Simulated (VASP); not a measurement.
Crystal: NbSiO4.

```
Nb Si O
1.0
    -2.73512    2.73512    2.79147
     2.73512   -2.73512    2.79147
     2.73512    2.73512   -2.79147
Nb Si O
1 1 4
Direct
  0.50000 0.50000 0.00000
  0.00000 0.00000 0.00000
  0.40056 0.90056 0.50000
  0.90056 0.40056 0.50000
  0.59944 0.09944 0.50000
  0.09944 0.59944 0.50000
```

The cell was built by a generator and needn't be a form met in nature.

- Program: VASP 6.6.1
- Task: relaxation of cell and atoms
- Functional: PBE
- Potentials or basis: VASP PAW PBE potentials, release 64 (Nb_sv, Si, O)
- Cutoff: 520 eV
- k mesh: 4 × 4 × 4
- Occupations: gaussian, width 0.15 eV
- Spin: no spin polarisation

At the start: pressure 38.2 GPa; volume 13.92 Å³/atom.

Problem. Where does the relaxation end?

Solution. Over 21 steps the energy falls by 2593.7 meV/atom and the volume is 9.87 Å³/atom (-29.1 %); space group I4/mmm (No. 139, to 0.05 Å).

Step by step:
```
step  energy change (eV)  largest force (eV/Å)  pressure (GPa)  volume (Å³)
   1              0.0000               11.9293           38.17        83.53
   2             44.6602              180.1763          110.00       122.76
   3             -4.9655                0.6252            5.22        90.45
   4             -5.4123                2.0014            2.44        92.17
   5             -5.5505                4.9219            1.84        93.94
   6             -7.2350                1.8011          -30.59        99.99
   7             -7.6330                2.8220          -23.59        98.01
   8            -12.5860                0.3626          -27.36        77.43
   9            -13.6136                0.9392          -23.98        70.39
  10            -13.8831                1.1038          -22.59        67.00
  11            -14.0359                0.8748          -20.71        63.99
  12            -14.0373                3.0199           34.75        52.87
  13            -14.5512                2.0424            2.51        58.22
  14            -15.1798                1.7007           11.47        56.19
  15            -13.2721                6.7058           58.68        52.37
  16            -15.2361                1.3185           14.95        55.70
  17            -15.2581                0.3763           20.54        55.04
  18            -15.4117                1.4390           11.46        57.62
  19            -15.4261                1.0135           12.95        57.03
  20            -15.5599                0.1717           -1.44        59.49
  21            -15.5620                0.0621           -0.26        59.23
```

Final structure:
```cif
data_structure
_symmetry_space_group_name_H-M 'P 1'
_symmetry_Int_Tables_number 1
_cell_length_a 4.8895
_cell_length_b 4.8895
_cell_length_c 4.8895
_cell_angle_alpha 134.140
_cell_angle_beta 134.140
_cell_angle_gamma 66.869
_cell_volume 59.23
loop_
_atom_site_label
_atom_site_type_symbol
_atom_site_fract_x
_atom_site_fract_y
_atom_site_fract_z
_atom_site_occupancy
Nb1 Nb 0.50000 0.50000 0.00000 1
Si1 Si 0.00000 0.00000 0.00000 1
O1 O 0.37460 0.87460 0.50000 1
O2 O 0.87460 0.37460 0.50000 1
O3 O 0.62540 0.12540 0.50000 1
O4 O 0.12540 0.62540 0.50000 1
```

Caveat: the k mesh is coarse (spacing up to 0.41 Å⁻¹), so the values aren't converged; the standard files for N, O and F lose accuracy on very short bonds; the volume moved by over 15 % at a fixed basis, so the end points are rough; an odd number of electrons without spin polarisation forces a metal; a magnetic or distorted state may lie lower.

Timing: the PBE cell relaxation behind this (6 atoms in its input) took 9.4 min of wall time on 2 MPI ranks of Intel Xeon Platinum 8259CL (Skylake/Cascade Lake). The command was `mpirun -np 2 vasp_std > vasp.out`. The host was shared with other jobs, which can slow a run.
